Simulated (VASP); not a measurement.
# PmO (P-6m2) in VASP: a series of runs

Aim: see how the results for PmO move with the level of theory and the settings. Levels: r2SCAN+U, PBE. Tasks: single point.

Everything below comes from runs of VASP 6.6.1. Logs are shortened: lines on timing, memory, paths and dates and some standing lists are left out, and cuts for length are marked.

## 1. The crystal as given

The structure is hexagonal, space group P-6m2 (No. 187). Conventional cell: a = 3.156 Å, b = 3.156 Å, c = 3.080 Å, α = 90.00°, β = 90.00°, γ = 120.00°. Pm (site symmetry -6m2) is surrounded by 6 O at 2.39 Å. Around O (site symmetry -6m2) lie 6 Pm at 2.39 Å.

The cell comes from a database or a generator and needn't be the stable form of this composition.

## 2. Single point, r2SCAN+U

Contents of INCAR:

```
SYSTEM = PmO
PREC = Accurate
ENCUT = 520
EDIFF = 1E-7
ISMEAR = 0
SIGMA = 0.05
LREAL = .False.
LASPH = .True.
NELM = 100
ALGO = Normal
ISIF = 2
LWAVE = .False.
LCHARG = .True.
LMAXMIX = 6
LDAU = .True.
LDAUTYPE = 2
LDAUL = 3 -1
LDAUU = 3 0
LDAUJ = 0 0
LDAUPRINT = 1
METAGGA = R2SCAN
LMIXTAU = .True.
LELF = .True.
LVHAR = .True.
NBANDS = 18
```

Contents of KPOINTS:

```
regular mesh
0
Gamma
  7 7 6
  0 0 0
```

Contents of POSCAR:

```
PmO
1.0
    3.1559110400      0.0000000000      0.0000000000
   -1.5779555200      2.7330991300      0.0000000000
    0.0000000000      0.0000000000      3.0800128100
Pm O
1 1
Direct
    0.0000000000      0.0000000000      0.0000000000
    0.6666666667      0.3333333333      0.5000000000
```

Potentials or basis: VASP PAW PBE potentials, release 64 (Pm, O).

On the command line:

```
$ cat potpaw_PBE.64/Pm/POTCAR potpaw_PBE.64/O/POTCAR > POTCAR
$ mpirun -np 1 vasp_std > vasp.out
```

OUTCAR:

```text
SYSTEM = PmO
   PREC = Accurate
   ENCUT = 520
   EDIFF = 1E-7
   ISMEAR = 0
   LREAL = .False.
   LASPH = .True.
   NELM = 100
   ISIF = 2
   METAGGA = R2SCAN

 ion  position               nearest neighbor table
   1  0.000  0.000  0.000-   2 2.39   2 2.39   2 2.39   2 2.39   2 2.39   2 2.39
   2  0.667  0.333  0.500-   1 2.39   1 2.39   1 2.39   1 2.39   1 2.39   1 2.39

  LATTYP: Found a hexagonal cell.
 ALAT       =     3.1559110400
 C/A-ratio  =     0.9759504533

  Lattice vectors:

 A1 = (   3.1559110400,   0.0000000000,   0.0000000000)
 A2 = (  -1.5779555200,   2.7330991300,   0.0000000000)
 A3 = (   0.0000000000,   0.0000000000,   3.0800128100)

Analysis of symmetry for initial positions (statically):
=====================================================================
 Subroutine PRICEL returns:
 Original cell was already a primitive cell.

 Routine SETGRP: Setting up the symmetry group for a
 hexagonal supercell.

 Subroutine GETGRP returns: Found 12 space group operations
 (whereof 12 operations were pure point group operations)
 out of a pool of 24 trial point group operations.

The static configuration has the point symmetry D_3h.

Analysis of symmetry for dynamics (positions and initial velocities):
=====================================================================
 Subroutine PRICEL returns:
 Original cell was already a primitive cell.

 Routine SETGRP: Setting up the symmetry group for a
[... 189 lines left out ...]
  o =  0.0187  v =  0.0000  0.0000  0.0000  0.0000  0.0000  0.0000  0.0000 -0.0000 -0.0000  0.0000 -0.0000  1.0000  0.0000  0.0000      0.0000  0.0000  0.0000  0.0000  0.0000  0.0000  0.0000  0.0000  0.0000  0.0000  0.0000  0.0000  0.0000  0.0000
  o =  0.0225  v =  0.0000  0.0000  0.0000  0.0000  0.0000  0.0000  0.0000  1.0000 -0.0000 -0.0000 -0.0000  0.0000 -0.0000  0.0000      0.0000  0.0000  0.0000  0.0000  0.0000  0.0000  0.0000  0.0000  0.0000  0.0000  0.0000  0.0000  0.0000  0.0000
  o =  0.0225  v =  1.0000 -0.0000 -0.0000 -0.0000  0.0000 -0.0000  0.0000  0.0000  0.0000  0.0000  0.0000  0.0000  0.0000  0.0000      0.0000  0.0000  0.0000  0.0000  0.0000  0.0000  0.0000  0.0000  0.0000  0.0000  0.0000  0.0000  0.0000  0.0000
  o =  0.0382  v =  0.0000  0.0000  0.0000  0.0000  0.0000  0.0000  0.0000  0.0000  0.7853  0.0000  0.0000  0.0000  0.6191  0.0000      0.0000  0.0000  0.0000  0.0000  0.0000  0.0000  0.0000  0.0000  0.0000  0.0000  0.0000  0.0000  0.0000  0.0000
  o =  0.0382  v =  0.0000  0.9651  0.0000 -0.0000  0.0000 -0.2619 -0.0000  0.0000  0.0000  0.0000  0.0000  0.0000  0.0000  0.0000      0.0000  0.0000  0.0000  0.0000  0.0000  0.0000  0.0000  0.0000  0.0000  0.0000  0.0000  0.0000  0.0000  0.0000
  o =  0.0382  v =  0.0000  0.0000  0.0000  0.0000  0.0000  0.0000  0.0000 -0.0000  0.6191  0.0000 -0.0000  0.0000 -0.7853 -0.0000      0.0000  0.0000  0.0000  0.0000  0.0000  0.0000  0.0000  0.0000  0.0000  0.0000  0.0000  0.0000  0.0000  0.0000
  o =  0.0382  v = -0.0000 -0.2619 -0.0000 -0.0000  0.0000 -0.9651  0.0000  0.0000  0.0000  0.0000  0.0000  0.0000  0.0000  0.0000      0.0000  0.0000  0.0000  0.0000  0.0000  0.0000  0.0000  0.0000  0.0000  0.0000  0.0000  0.0000  0.0000  0.0000
  o =  0.9665  v =  0.0000 -0.0000 -0.0000  0.0000  0.0000 -0.0000 -1.0000  0.0000  0.0000  0.0000  0.0000  0.0000  0.0000  0.0000      0.0000  0.0000  0.0000  0.0000  0.0000  0.0000  0.0000  0.0000  0.0000  0.0000  0.0000  0.0000  0.0000  0.0000
  o =  0.9665  v =  0.0000  0.0000  0.0000  0.0000  0.0000  0.0000  0.0000  0.0000  0.0000 -0.0000  0.0000  0.0000  0.0000 -1.0000      0.0000  0.0000  0.0000  0.0000  0.0000  0.0000  0.0000  0.0000  0.0000  0.0000  0.0000  0.0000  0.0000  0.0000
  o =  0.9712  v = -0.0000  0.0000  0.0000  1.0000  0.0000 -0.0000  0.0000  0.0000  0.0000  0.0000  0.0000  0.0000  0.0000  0.0000      0.0000  0.0000  0.0000  0.0000  0.0000  0.0000  0.0000  0.0000  0.0000  0.0000  0.0000  0.0000  0.0000  0.0000
  o =  0.9712  v =  0.0000  0.0000  0.0000  0.0000  0.0000  0.0000  0.0000 -0.0000  0.0000  0.0000  1.0000  0.0000 -0.0000  0.0000      0.0000  0.0000  0.0000  0.0000  0.0000  0.0000  0.0000  0.0000  0.0000  0.0000  0.0000  0.0000  0.0000  0.0000

 number of electron      20.9999997 magnetization

 Free energy of the ion-electron system (eV)
  ---------------------------------------------------
  ext. energy  EPLUGINS =         0.00000000
  ---------------------------------------------------
  free energy    TOTEN  =       -40.77876190 eV

  energy without entropy =      -40.77549010  energy(sigma->0) =      -40.77712600

 E-fermi :  11.1593     XC(G=0): -13.2476

 val. band max:       11.1158514236   @ k =   0.1429  -0.0000   0.3333
 cond. band min:      11.1679144393   @ k =   0.2857   0.2857   0.5000
 fundamental gap:      0.0520630157
 Fermi energy:        11.1592772261

 k-point     1 :       0.0000    0.0000    0.0000
  band No.  band energies     occupation
      1     -29.6879      2.00000
      2     -10.5051      2.00000
      3      -8.9258      2.00000
      4      -8.3027      2.00000
      5      -8.3026      2.00000
      6       5.1834      2.00000
[... 481 lines left out ...]
      5      -8.6221      2.00000
      6       3.3579      2.00000
[... 10 lines left out ...]
     17      15.7647      0.00000
     18      17.1262      0.00000

 [... further k-points ...]

------------------------ aborting loop because EDIFF is reached ----------------------------------------

  FORCE on cell =-STRESS in cart. coord.  units (eV):
  Direction    XX          YY          ZZ          XY          YZ          ZX
  --------------------------------------------------------------------------------------
  -------------------------------------------------------------------------------------
  Total        4.4665349      4.4665349      4.8365026      0.0000000     -0.0000000      0.0000000
  in kB      269.3696464    269.3696459    291.6818087      0.0000000     -0.0000000      0.0000000
  external PRESSURE =     276.8070337 kB  Pullay stress =       0.0000000 kB

 VOLUME and BASIS-vectors are now :
 -----------------------------------------------------------------------------
  energy-cutoff  :      520.00
  volume of cell :       26.57
      direct lattice vectors                 reciprocal lattice vectors
     3.155911040  0.000000000  0.000000000     0.316865712  0.182942505  0.000000000
    -1.577955520  2.733099130  0.000000000     0.000000000  0.365885009  0.000000000
     0.000000000  0.000000000  3.080012810     0.000000000  0.000000000  0.324673974

 POSITION                                       TOTAL-FORCE (eV/Angst)
 -----------------------------------------------------------------------------------
      0.00000      0.00000      0.00000         0.000000      0.000000      0.000000
      1.57796      0.91103      1.54001        -0.000000     -0.000000      0.000000
 -----------------------------------------------------------------------------------
    total drift:                               -0.000000      0.000000      0.000000

  FREE ENERGIE OF THE ION-ELECTRON SYSTEM (eV)
  ---------------------------------------------------
  free  energy   TOTEN  =       -40.7787619034 eV

  energy  without entropy=      -40.7754900987  energy(sigma->0) =      -40.77712600
```

stdout:

```text
POSCAR found type information on POSCAR PmO
 POSCAR found :  2 types and       2 ions
 scaLAPACK will be used
 -----------------------------------------------------------------------------
|                                                                             |
|                                                                             |
|     You enforced a specific xc type in the INCAR file but a different       |
|     I HOPE YOU KNOW WHAT YOU ARE DOING!                                     |
|                                                                             |
 -----------------------------------------------------------------------------

 LDA part: xc-table for (None), standard interpolation
 POSCAR, INCAR and KPOINTS ok, starting setup
 FFT: planning ... GRIDC
 FFT: planning ... GRID_SOFT
 FFT: planning ... GRID
 WAVECAR not read
 entering main loop
```

It took 37 s on 1 thread of Intel Xeon 6975P-C (Granite Rapids), shared host; peak memory 0.16 GiB.

Results:

* Free energy: -40.7788 eV
* Pressure: 27.7 GPa
* Band gap on the k mesh: none (metal or under the smearing width)

Levels at points of the mesh, in eV from the Fermi level:
```tsv
k point	band 8	band 9	band 10	band 11	band 12	band 13
(0.00, 0.00, 0.00)	-5.24	-2.31	-2.26	-2.20	0.19	0.19
(0.00, 0.00, 0.50)	-6.03	-3.20	-2.26	0.44	0.44	0.59
```

Eigenvalues of the final occupation matrices:
| site | spin | trace | eigenvalues |
| --- | --- | --- | --- |
| site 1 f | 1 | 2.07 | 0.02 0.02 0.02 0.04 0.04 0.97 0.97 |
| site 1 f | 2 | 2.07 | 0.02 0.02 0.02 0.04 0.04 0.97 0.97 |

Caveat: the PAW data sets were made with another functional, which shifts forces and pressure a little; an odd number of electrons without spin polarisation forces a metal; a magnetic or distorted state may lie lower; U without spin polarisation on a metal has little footing. Spin polarisation is off, so any magnetic state and its effect on volume and gap are missing.

## 3. Single point, PBE, collinear spin, ferromagnetic start

Contents of INCAR:

```
PREC = Accurate ; ENCUT = 520
EDIFF = 1E-6 ; ISMEAR = 0
SIGMA = 0.05 ; LREAL = False
LASPH = True ; NELM = 120
ALGO = Normal ; ISIF = 2
LWAVE = False ; LCHARG = True
ISPIN = 2 ; MAGMOM = 4 0
LORBIT = 11 ; LMAXMIX = 6
GGA = PE ; LELF = True
LVHAR = True
```

Contents of KPOINTS:

```
regular mesh
0
Gamma
  7 7 6
```

POSCAR is that of step 2.

Potentials or basis: VASP PAW PBE potentials, release 64 (Pm, O).

On the command line:

```
$ cat potpaw_PBE.64/Pm/POTCAR potpaw_PBE.64/O/POTCAR > POTCAR
$ mpirun -np 1 vasp_std > vasp.out
```

Run time: 19 s. Hardware: 1 thread of Intel Xeon 6975P-C (Granite Rapids), shared host; peak memory 0.17 GiB.

The run converged. Its results:

```
Free energy                                           : -17.4595 eV
Pressure                                              : 30.4 GPa
Band gap on the k mesh                                : none (metal or under the smearing width)
Net moment                                            : 4.91 μB per cell
Site moments                                          : Pm +4.54; O -0.07 μB
Valence electrons inside the program's atomic spheres : Pm 12.68; O 5.05
```

Stress tensor (GPa, compression positive):
```
32.54  0.00  0.00
 0.00 32.54  0.00
 0.00  0.00 25.99
```

Levels at points of the mesh, in eV from the Fermi level:
Spin up:
| k point | band 9 | band 10 | band 11 | band 12 | band 13 | band 14 | band 15 | band 16 |
| --- | --- | --- | --- | --- | --- | --- | --- | --- |
| (0.00, 0.00, 0.00) | -2.13 | -0.89 | -0.28 | -0.28 | -0.08 | 0.05 | 0.05 | 0.06 |
| (0.00, 0.00, 0.50) | -0.84 | -0.71 | -0.07 | 0.06 | 0.06 | 0.35 | 0.35 | 2.19 |
Spin down:
```tsv
k point	band 5	band 6	band 7	band 8	band 9	band 10	band 11	band 12
(0.00, 0.00, 0.00)	-16.56	-4.76	-4.76	-3.73	-0.72	1.22	2.70	2.70
(0.00, 0.00, 0.50)	-15.06	-6.48	-4.85	-4.85	1.71	2.68	3.19	3.19
```

Caveat: the magnetic or orbital state may not be the lowest; the pressure on the cell as given is tens of GPa; spin-orbit coupling is left out, which moves the levels of the heavy elements; without U or exact exchange the f levels are misplaced, which can close gaps and shift moments and volumes. The state reached can hang on the start; a lower one may exist.

## 4. Single point, PBE, collinear spin, zero start

Contents of INCAR:

```
SYSTEM = PmO
PREC = Accurate
ENCUT = 520
EDIFF = 1E-6
ISMEAR = 0
SIGMA = 0.05
LREAL = .False.
LASPH = .True.
NELM = 150
ALGO = Normal
ISIF = 2
LWAVE = .False.
LCHARG = .False.
ISPIN = 2
MAGMOM = 0 0
LORBIT = 11
LMAXMIX = 6
GGA = PE
NBANDS = 22
```

Contents of KPOINTS:

```
regular mesh
0
Gamma
  7 7 6
  0 0 0
```

POSCAR is that of step 3.

On the command line:

```
$ cat potpaw_PBE.64/Pm/POTCAR potpaw_PBE.64/O/POTCAR > POTCAR
$ mpirun -np 1 vasp_std > vasp.out
```

Wall time 69 s (1 thread of Intel Xeon 6975P-C (Granite Rapids), shared host); peak memory 0.18 GiB.

The run converged. Its results:

- Free energy: -14.7965 eV
- Pressure: 18.8 GPa
- Band gap on the k mesh: none (metal or under the smearing width)
- Net moment: -0.24 μB per cell
- Site moments: Pm -0.24; O -0.00 μB
- Valence electrons inside the program's atomic spheres: Pm 12.61; O 5.04

Stress tensor (GPa, compression positive):
```
20.18  0.00  0.00
 0.00 20.18  0.00
 0.00  0.00 15.92
```

Levels at points of the mesh, in eV from the Fermi level:
Spin up:
```tsv
k point	band 8	band 9	band 10	band 11	band 12	band 13
(0.00, 0.00, 0.00)	-4.00	-1.59	-0.18	-0.08	-0.08	0.14
(0.00, 0.00, 0.50)	-5.04	-0.30	0.08	0.24	0.24	0.42
```
Spin down:
| k point | band 8 | band 9 | band 10 | band 11 | band 12 | band 13 |
| --- | --- | --- | --- | --- | --- | --- |
| (0.00, 0.00, 0.00) | -3.98 | -1.60 | -1.30 | 0.07 | 0.07 | 0.12 |
| (0.00, 0.00, 0.50) | -5.02 | -1.09 | -0.20 | 0.39 | 0.39 | 0.40 |

Caveat: the magnetic or orbital state may not be the lowest; so large a pressure means that the cell lies far from this level's equilibrium, or that cutoff or potentials fall short; spin-orbit coupling is left out, which moves the levels of the heavy elements; without U or exact exchange the f levels are misplaced, which can close gaps and shift moments and volumes.

## 5. The runs side by side

| level | spin | U | gap on the mesh (eV) | pressure (GPa) | moment (μB) |
| --- | --- | --- | --- | --- | --- |
| r2SCAN+U | off | Pm f U = 3 eV | none | 27.7 | - |
| PBE | collinear, ferromagnetic start | - | none | 30.4 | 4.91 |
| PBE | collinear, zero start | - | none | 18.8 | 0.24 |

Alike in all rows: task single point; potentials or basis VASP PAW PBE potentials, release 64 (Pm, O); cell as given; k mesh 7 × 7 × 6; cutoff (eV) 520; smearing gaussian 0.05 eV.

Every run on the cell as given and a fine mesh finds a metal. The pressure there spans 18.8 GPa (PBE) to 30.4 GPa (PBE); a positive pressure means that this level wants a larger cell, a negative one a smaller.

Caveats: the magnetic or orbital state may not be the lowest (some runs); spin-orbit coupling is left out, which moves the levels of the heavy elements (some runs); without U or exact exchange the f levels are misplaced, which can close gaps and shift moments and volumes (some runs); the PAW data sets were made with another functional, which shifts forces and pressure a little (some runs); an odd number of electrons without spin polarisation forces a metal (some runs); a magnetic or distorted state may lie lower (some runs); U without spin polarisation on a metal has little footing (some runs).

Absolute energies hang on the potentials; compare differences alone.
